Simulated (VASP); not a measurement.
Output of a VASP run:

### OSZICAR
```
       N       E                     dE             d eps       ncg     rms          rms(c)
DAV:   1     0.149642586922E+03    0.14964E+03   -0.10878E+04  2496   0.166E+03
DAV:   2    -0.165237748832E+02   -0.16617E+03   -0.15687E+03  2884   0.416E+02
DAV:   3    -0.240695973826E+02   -0.75458E+01   -0.74662E+01  3404   0.890E+01
DAV:   4    -0.243959156408E+02   -0.32632E+00   -0.32609E+00  3356   0.166E+01
DAV:   5    -0.244033790375E+02   -0.74634E-02   -0.74626E-02  3400   0.212E+00    0.315E+01
DAV:   6    -0.212388633793E+02    0.31645E+01   -0.14645E+01  3000   0.354E+01    0.136E+01
DAV:   7    -0.212082418461E+02    0.30622E-01   -0.80931E-01  3412   0.820E+00    0.928E+00
DAV:   8    -0.211975634246E+02    0.10678E-01   -0.12914E-01  2904   0.379E+00    0.170E+00
DAV:   9    -0.211925826573E+02    0.49808E-02   -0.33835E-02  3444   0.136E+00    0.532E-01
DAV:  10    -0.211925480218E+02    0.34635E-04   -0.24999E-03  2828   0.657E-01    0.249E-01
DAV:  11    -0.211925340534E+02    0.13968E-04   -0.19248E-04  2920   0.174E-01    0.390E-02
DAV:  12    -0.211925304865E+02    0.35668E-05   -0.46405E-06  3228   0.254E-02    0.276E-03
DAV:  13    -0.211925306686E+02   -0.18202E-06   -0.30629E-07  1548   0.711E-03
   1 F= -.15352470E+02 E0= -.15352164E+02  d E =-.153525E+02
```

File OUTCAR:
```
------------------------ aborting loop because EDIFF is reached ----------------------------------------
  FORCE on cell =-STRESS in cart. coord.  units (eV):
  Direction    XX          YY          ZZ          XY          YZ          ZX
  --------------------------------------------------------------------------------------
  Total        5.8271191      5.8271191      5.8271191      0.0000000     -0.0000000      0.0000000
  in kB      449.0028007    449.0028007    449.0028007      0.0000000     -0.0000000      0.0000000
  external PRESSURE =      -0.9971993 kB  Pullay stress =     450.0000000 kB
  volume of cell :       20.79
      direct lattice vectors                 reciprocal lattice vectors
     0.000000000  2.182537982  2.182537982    -0.229091088  0.229091088  0.229091088
     2.182537982  0.000000000  2.182537982     0.229091088 -0.229091088  0.229091088
     2.182537982  2.182537982  0.000000000     0.229091088  0.229091088 -0.229091088
  FREE ENERGIE OF THE ION-ELECTRON SYSTEM (eV)
  ---------------------------------------------------
  free  energy   TOTEN  =       -21.1925306686 eV

  energy  without entropy=      -21.1916121530  energy(sigma->0) =      -21.19222450
  enthalpy is  TOTEN    =       -15.3524700119 eV   P V=        5.8400606567

 reached required accuracy - stopping structural energy minimisation
```
(Selected blocks of OUTCAR.)

POSCAR:
```
ZrN
1
   -0.0000000000     2.1825379817     2.1825379817
    2.1825379817    -0.0000000000     2.1825379817
    2.1825379817     2.1825379817     0.0000000000
Zr N
1 1
Direct
  1.0000000000   1.0000000000   0.0000000000
  0.5000000000   0.5000000000   0.5000000000
```

Problem. Reconstruct the remaining input files.

Solution. One answer among several that fit: the input of the run itself, PBEsol GGA, plane waves, VASP's PBE PAW potentials (set 64).

INCAR:
```
SYSTEM = ZrN
PREC = Accurate; ENCUT = 620; LREAL = F
LASPH = T
EDIFF = 1E-6; NELM = 100; ALGO = Normal
LMAXMIX = 4
ISMEAR = 1; SIGMA = 0.1
GGA = PS
IBRION = 2; NSW = 40; ISIF = 3
EDIFFG = -0.02; PSTRESS = 450
LWAVE = F; LCHARG = F
```

### KPOINTS
```
kpoints
0
G
 14 14 14
```

POTCAR, in this order: Zr_sv N (PBE.64 set). Program: vasp_std.

The compound is ZrN in the rock salt structure. It was relaxed first under an external pressure of 45 GPa. The electron count is odd and the run is not spin-polarised, which forces a metal.
